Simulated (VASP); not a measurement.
# NaTaAg (P1) in VASP: single point with r2SCAN

Aim: the single point of NaTaAg with r2SCAN.

All numbers are computed with VASP 6.6.1; they aren't measurements. Logs are shortened: lines on timing, memory, paths and dates and some standing lists are left out, and cuts for length are marked.

## (1) The crystal as given

The typed cell holds 6 atoms: a = 5.786 Å, b = 4.517 Å, c = 5.785 Å, α = 67.06°, β = 100.69°, γ = 112.97°.

The cell was built by a generator and needn't be a form met in nature.

## (2) Single point, r2SCAN

File POSCAR:

```
NaTaAg
1.0
   -2.2582048700      3.6924744700      3.8397632400
    4.5173466200     -0.0008340200      0.0013513700
    2.2568393700      3.6915103500     -3.8396381800
Na Ta Ag
2 2 2
Direct
    0.6341220000      0.5829450000      0.3858790000
    0.2211620000      0.6956310000      0.7935600000
    0.6301880000      0.3296300000      0.9764000000
    0.0150930000      0.3137810000      0.3833240000
    0.2074950000      0.9726180000      0.2473310000
    0.7523460000      0.9765410000      0.7942390000
```

File INCAR.step1:

```
SYSTEM = NaTaAg
PREC = Accurate
ENCUT = 520
ISMEAR = 1
SIGMA = 0.0119
LREAL = .False.
LASPH = .True.
NELM = 100
NBANDS = 38
GGA = PE
ALGO = Normal
EDIFF = 1E-4
LWAVE = .True.
LCHARG = .False.
```

File INCAR.step2:

```
SYSTEM = NaTaAg
PREC = Accurate
ENCUT = 520
EDIFF = 1E-6
ISMEAR = 1
SIGMA = 0.0119
LREAL = .False.
LASPH = .True.
NELM = 100
ALGO = Normal
ISIF = 2
LWAVE = .False.
LCHARG = .False.
METAGGA = R2SCAN
LMIXTAU = .True.
NBANDS = 38
ISTART = 1
```

File KPOINTS:

```
Automatic mesh
0
Gamma
  4 5 4
  0.5 0 0.5
```

Potentials or basis: VASP PAW PBE potentials, release 64 (Na_pv, Ta_pv, Ag).

On the command line:

```bash
$ cat potpaw_PBE.64/Na_pv/POTCAR potpaw_PBE.64/Ta_pv/POTCAR potpaw_PBE.64/Ag/POTCAR > POTCAR
$ cp INCAR.step1 INCAR
$ mpirun -np 1 vasp_std > vasp.out
$ cp INCAR.step2 INCAR
$ mpirun -np 1 vasp_std > vasp.out
```

OUTCAR:

```text
SYSTEM = NaTaAg
   PREC = Accurate
   ENCUT = 520
   EDIFF = 1E-6
   ISMEAR = 1
   LREAL = .False.
   LASPH = .True.
   NELM = 100
   ISIF = 2
   METAGGA = R2SCAN
   ISTART = 1

 ion  position               nearest neighbor table
   1  0.634  0.583  0.386-   4 2.91   3 3.00   6 3.06   3 3.15   5 3.16   4 3.17   5 3.17
   2  0.221  0.696  0.794-   6 2.83   5 2.91   3 3.20
   3  0.630  0.330  0.976-   6 2.53   6 2.57   5 2.72   4 2.92   1 3.00   1 3.15   2 3.20
   4  0.015  0.314  0.383-   5 2.57   5 2.62   6 2.64   1 2.91   3 2.92   1 3.17
   5  0.207  0.973  0.247-   4 2.57   4 2.62   3 2.72   2 2.91   1 3.16   1 3.17   6 3.35
   6  0.752  0.977  0.794-   3 2.53   3 2.57   4 2.64   2 2.83   1 3.06   5 3.35

  LATTYP: Found a triclinic cell.
 ALAT       =     5.7859864056
 B/A-ratio  =     1.2761842890
 C/A-ratio  =     0.7807392867
 COS(alpha) =     0.0003695482
 COS(beta)  =     0.3902079316
 COS(gamma) =     0.6382588523

  Lattice vectors:

 A1 = (  -2.2582048700,   3.6924744700,   3.8397632400)
 A2 = (  -0.0013655000,   7.3839848200,   0.0001250600)
 A3 = (  -4.5173466200,   0.0008340200,  -0.0013513700)

Analysis of symmetry for initial positions (statically):
=====================================================================
 Subroutine PRICEL returns:
 Original cell was already a primitive cell.

 Routine SETGRP: Setting up the symmetry group for a
 triclinic supercell.

 Subroutine GETGRP returns: Found  1 space group operations
 (whereof  1 operations were pure point group operations)
 out of a pool of  2 trial point group operations.

The static configuration has the point symmetry C_1 .

Analysis of symmetry for dynamics (positions and initial velocities):
=====================================================================
 Subroutine PRICEL returns:
 Original cell was already a primitive cell.

 Routine SETGRP: Setting up the symmetry group for a
 triclinic supercell.

 Subroutine GETGRP returns: Found  1 space group operations
 (whereof  1 operations were pure point group operations)
 out of a pool of  2 trial point group operations.

The dynamic configuration has the point symmetry C_1 .

 Subroutine INISYM returns: Found  1 space group operations
 (whereof  1 operations are pure point group operations),
 and found     1 'primitive' translations

----------------------------------------------------------------------------------------

                                     Primitive cell

  volume of cell :     128.0997

  direct lattice vectors                    reciprocal lattice vectors
    -2.258204870  3.692474470  3.839763240    -0.000013944  0.135426023  0.130193282
     4.517346620 -0.000834020  0.001351370     0.221329967  0.000038726  0.130129225
     2.256839370  3.691510350 -3.839638180     0.000063953  0.135430448 -0.130197885

  length of vectors
     5.785986406  4.517346899  5.784755307     0.187857655  0.256750017  0.187864045

  position of ions in fractional coordinates (direct lattice)
     0.634122000  0.582945000  0.385879000
     0.221162000  0.695631000  0.793560000
     0.630188000  0.329630000  0.976400000
     0.015093000  0.313781000  0.383324000
     0.207495000  0.972618000  0.247331000
     0.752346000  0.976541000  0.794239000

  ion indices of the primitive-cell ions
   primitive index   ion index
                 1           1
                 2           2
                 3           3
                 4           4
                 5           5
                 6           6

----------------------------------------------------------------------------------------

 KPOINTS: Automatic mesh

Automatic generation of k-mesh.
 Grid dimensions read from file:
 generate k-points for:    4    5    4

 Generating k-lattice:

  Cartesian coordinates                     Fractional coordinates (reciprocal lattice)
    -0.000003486  0.033856506  0.032548320     0.250000000 -0.000000000  0.000000000
     0.044265993  0.000007745  0.026025845    -0.000000000  0.200000000  0.000000000
     0.000015988  0.033857612 -0.032549471     0.000000000  0.000000000  0.250000000

  Length of vectors
     0.046964414  0.051350003  0.046966011

  Shift w.r.t. Gamma in fractional coordinates (k-lattice)
     0.500000000  0.000000000  0.500000000

 Subroutine IBZKPT returns following result:
 ===========================================

 Found     40 irreducible k-points:

 Following reciprocal coordinates:
            Coordinates               Weight
  0.125000  0.000000  0.125000      2.000000
  0.375000  0.000000  0.125000      2.000000
 -0.375000 -0.000000  0.125000      2.000000
 -0.125000  0.000000  0.125000      2.000000
  0.125000  0.200000  0.125000      2.000000
  0.375000  0.200000  0.125000      2.000000
[... 16 lines left out ...]
 -0.375000 -0.000000  0.375000      2.000000
 -0.125000  0.000000  0.375000      2.000000
 [... further k-points ...]
   k-points           NKPTS =     40   k-points in BZ     NKDIM =     40   number of bands    NBANDS=     38
   number of dos      NEDOS =    301   number of ions     NIONS =      6
   total plane-waves  NPLWV =  82944
   dimension x,y,z NGX =    48 NGY =   36 NGZ =   48
   dimension x,y,z NGXF=    96 NGYF=   72 NGZF=   96
   ions per type =               2   2   2
   NGX,Y,Z   is equivalent  to a cutoff of  13.79, 13.25, 13.79 a.u.
   NGXF,Y,Z  is equivalent  to a cutoff of  27.58, 26.50, 27.59 a.u.
 SYSTEM =  NaTaAg
   PREC   = accura    normal or accurate (medium, high low for compatibility)
   ISTART =      1    job   : 0-new  1-cont  2-samecut
   ICHARG =      0    charge: 1-file 2-atom 10-const
   ISPIN  =      1    spin polarized calculation?
   LNONCOLLINEAR =      F non collinear calculations
   LSORBIT =      F    spin-orbit coupling
   LASPH  =      T    aspherical Exc in radial PAW
   ENCUT  =  520.0 eV  38.22 Ry    6.18 a.u.  10.76  8.40 10.76*2*pi/ulx,y,z
   NELM   =    100;   NELMIN=  2; NELMDL=  0     # of ELM steps
   EDIFF  = 0.1E-05   stopping-criterion for ELM
   LREAL  =      F    real-space projection
   EDIFFG = 0.1E-04   stopping-criterion for IOM
   NSW    =      0    number of steps for IOM
   IBRION =     -1    ionic relax: 0-MD 1-quasi-New 2-CG
   NFREE  =      0    steps in history (QN), initial steepest desc. (CG)
   ISIF   =      2    stress and relaxation
   ISYM   =      2    0-nonsym 1-usesym 2-fastsym
   POTIM  = 0.5000    time-step for ionic-motion
   TEBEG  =    0.0;   TEEND  =   0.0 temperature during run
   PSTRESS=    0.0 pullay stress
   NELECT =      58.0000    total number of electrons
   NUPDOWN=      -1.0000    fix difference up-down
   EMIN   =  10.00;   EMAX   =-10.00  energy-range for DOS
   EFERMI =   0.00;   METHOD = LEGACY
   ISMEAR =     1;   SIGMA  =   0.01  broadening in eV -4-tet -1-fermi 0-gaus
   EFERMI_NEDOS =   21; number of points for ismear=-14 and -15
   IALGO  =     38    algorithm
   IMIX   =      4    mixing-type and parameters
     AMIX     =   0.40;   BMIX     =  1.00
     AMIX_MAG =   1.60;   BMIX_MAG =  1.00
  volume/ion in A,a.u.               =      21.35       144.08
  Fermi-wavevector in a.u.,A,eV,Ry     =   1.257095  2.375566 21.501129  1.580288
  Thomas-Fermi vector in A             =   2.390771
   LORBIT       =      0    0 simple, 1 ext, 2 COOP (PROOUT), +10 PAW based schemes
   METAGGA = R2SCAN    functional components
   LHFCALC =     F    Hartree Fock is set to
   AEXX    =    0.0000 exact exchange contribution
   IVDW    =     0    specifies the selected vdW correction
   LEPSILON=     F    determine dielectric tensor
   LRPA    =     F    only Hartree local field effects (RPA)
 non-spin polarized calculation
 Methfessel and Paxton  Order N= 1 SIGMA  =   0.01
  energy-cutoff  :      520.00
  volume of cell :      128.10
 maximum number of plane-waves:      3467
 NGX is ok and might be reduce to    48
   NGX = 21   NGY = 17   NGZ = 21

 number of electron      58.0000002 magnetization

 Free energy of the ion-electron system (eV)
  ---------------------------------------------------
  ext. energy  EPLUGINS =         0.00000000
  ---------------------------------------------------
  free energy    TOTEN  =      -139.91991739 eV

  energy without entropy =     -139.91978751  energy(sigma->0) =     -139.91987410

 E-fermi :   4.0589     XC(G=0): -10.9651

 val. band max:        4.0569017104   @ k =   0.1250   0.4000   0.3750
 cond. band min:       4.0610702764   @ k =   0.3750   0.4000   0.3750
 fundamental gap:      0.0041685660
 Fermi energy:         4.0588764373

 k-point     1 :       0.1250    0.0000    0.1250
  band No.  band energies     occupation
      1     -32.0763      2.00000
      2     -32.0417      2.00000
      3     -32.0123      2.00000
      4     -31.9705      2.00000
      5     -31.9161      2.00000
      6     -31.7123      2.00000
[... 30 lines left out ...]
     37       8.3840      0.00000
     38       9.2824      0.00000

 k-point     2 :       0.3750    0.0000    0.1250
  band No.  band energies     occupation
      1     -32.0761      2.00000
      2     -32.0404      2.00000
      3     -32.0125      2.00000
      4     -31.9717      2.00000
      5     -31.9150      2.00000
      6     -31.7137      2.00000
[... 30 lines left out ...]
     37       8.0941      0.00000
     38       9.7898      0.00000

 k-point     3 :      -0.3750   -0.0000    0.1250
  band No.  band energies     occupation
      1     -32.0762      2.00000
      2     -32.0416      2.00000
      3     -32.0124      2.00000
      4     -31.9716      2.00000
      5     -31.9151      2.00000
      6     -31.7123      2.00000
[... 30 lines left out ...]
     37       8.3188      0.00000
     38       8.9307      0.00000

 k-point     4 :      -0.1250    0.0000    0.1250
  band No.  band energies     occupation
      1     -32.0764      2.00000
      2     -32.0430      2.00000
      3     -32.0122      2.00000
      4     -31.9705      2.00000
      5     -31.9162      2.00000
      6     -31.7110      2.00000
[... 30 lines left out ...]
     37       8.7460      0.00000
     38       8.9461      0.00000
[... 703 lines left out ...]
      4     -31.9734      2.00000
      5     -31.9131      2.00000
      6     -31.7125      2.00000
[... 30 lines left out ...]
     37       7.0214      0.00000
     38      11.1958      0.00000

 k-point    23 :      -0.3750   -0.0000    0.3750
  band No.  band energies     occupation
      1     -32.0761      2.00000
      2     -32.0428      2.00000
      3     -32.0126      2.00000
      4     -31.9733      2.00000
      5     -31.9131      2.00000
      6     -31.7111      2.00000
[... 30 lines left out ...]
     37       6.9817      0.00000
     38      11.0748      0.00000

 k-point    24 :      -0.1250    0.0000    0.3750
  band No.  band energies     occupation
      1     -32.0761      2.00000
      2     -32.0417      2.00000
      3     -32.0125      2.00000
      4     -31.9720      2.00000
      5     -31.9145      2.00000
      6     -31.7125      2.00000
[... 30 lines left out ...]
     37       8.2365      0.00000
     38       8.9881      0.00000

 [... further k-points ...]
[... 5 lines left out ...]
  --------------------------------------------------------------------------------------
  -------------------------------------------------------------------------------------
  Total        6.3105168     -2.2671329      2.9021919     -0.1202105      0.1317075     -0.1636802
  in kB       78.9273575    -28.3556507     36.2985071     -1.5035052      1.6473015     -2.0471929
  external PRESSURE =      28.9567379 kB  Pullay stress =       0.0000000 kB

 VOLUME and BASIS-vectors are now :
 -----------------------------------------------------------------------------
  energy-cutoff  :      520.00
  volume of cell :      128.10
      direct lattice vectors                 reciprocal lattice vectors
    -2.258204870  3.692474470  3.839763240    -0.000013944  0.135426023  0.130193282
     4.517346620 -0.000834020  0.001351370     0.221329967  0.000038726  0.130129225
     2.256839370  3.691510350 -3.839638180     0.000063953  0.135430448 -0.130197885

 POSITION                                       TOTAL-FORCE (eV/Angst)
 -----------------------------------------------------------------------------------
      2.07225      3.76547      0.95403         0.620320     -0.348126     -0.488394
      4.43391      3.74549     -2.19683         0.128393     -0.126046     -0.464245
      2.26954      5.93107     -1.32880        -0.537413      2.323445     -0.754024
      2.24848      1.47051     -1.41345        -0.552153     -1.971921      0.107687
      4.48327      1.67838     -0.15162         0.157958     -0.535573      0.795935
      4.50489      5.70915     -0.15944         0.182896      0.658220      0.803041
 -----------------------------------------------------------------------------------
    total drift:                               -0.016621     -0.012463     -0.006832

  FREE ENERGIE OF THE ION-ELECTRON SYSTEM (eV)
  ---------------------------------------------------
  free  energy   TOTEN  =      -139.9199173890 eV

  energy  without entropy=     -139.9197875087  energy(sigma->0) =     -139.91987410
```

Run time: 9.1 min. Hardware: 1 thread of AMD EPYC 9R45 (Zen 5), shared host; peak memory 0.38 GiB.

Results:

```
Free energy            : -139.9199 eV
Pressure               : 2.9 GPa
Largest force          : 2.501 eV/Å
Band gap on the k mesh : none (metal or under the smearing width)
```

Forces in eV/Å, atoms in the order of the input:
```
Na   0.620 -0.348 -0.488
Na   0.128 -0.126 -0.464
Ta  -0.537  2.323 -0.754
Ta  -0.552 -1.972  0.108
Ag   0.158 -0.536  0.796
Ag   0.183  0.658  0.803
```

Caveat: the PAW data sets were made with another functional, which shifts forces and pressure a little. The run has no spin-orbit coupling, so splittings on Ta are missing.
